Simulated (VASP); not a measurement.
```
K2S
1.0
    0.00000     3.70492     3.70492
    3.70492     0.00000     3.70492
    3.70492     3.70492     0.00000
K S
2 1
Direct
  0.25000   0.25000   0.25000
  0.75000   0.75000   0.75000
  0.00000   0.00000   0.00000
```

Computed with r2SCAN meta-GGA, VASP's PBE PAW potentials (set 64) (plane waves; VASP). Settings: 520 eV cut-off, 6×6×6 Γ-centred mesh, tetrahedra with Blöchl corrections, potentials K_sv S.

Estimate the energy per atom (σ→0), band gap (over mesh and band path) with the smallest direct gap where there is one.

```json
{
  "band gap (over mesh and band path)": "2.75 eV",
  "smallest direct gap (over mesh and band path)": "2.95 eV",
  "energy per atom (σ→0)": "-7.938 eV/atom"
}
```

The absolute energy has meaning only against runs of the same code, potentials and settings.

The compound is K2S in the antifluorite structure. The cell was not relaxed at this level.
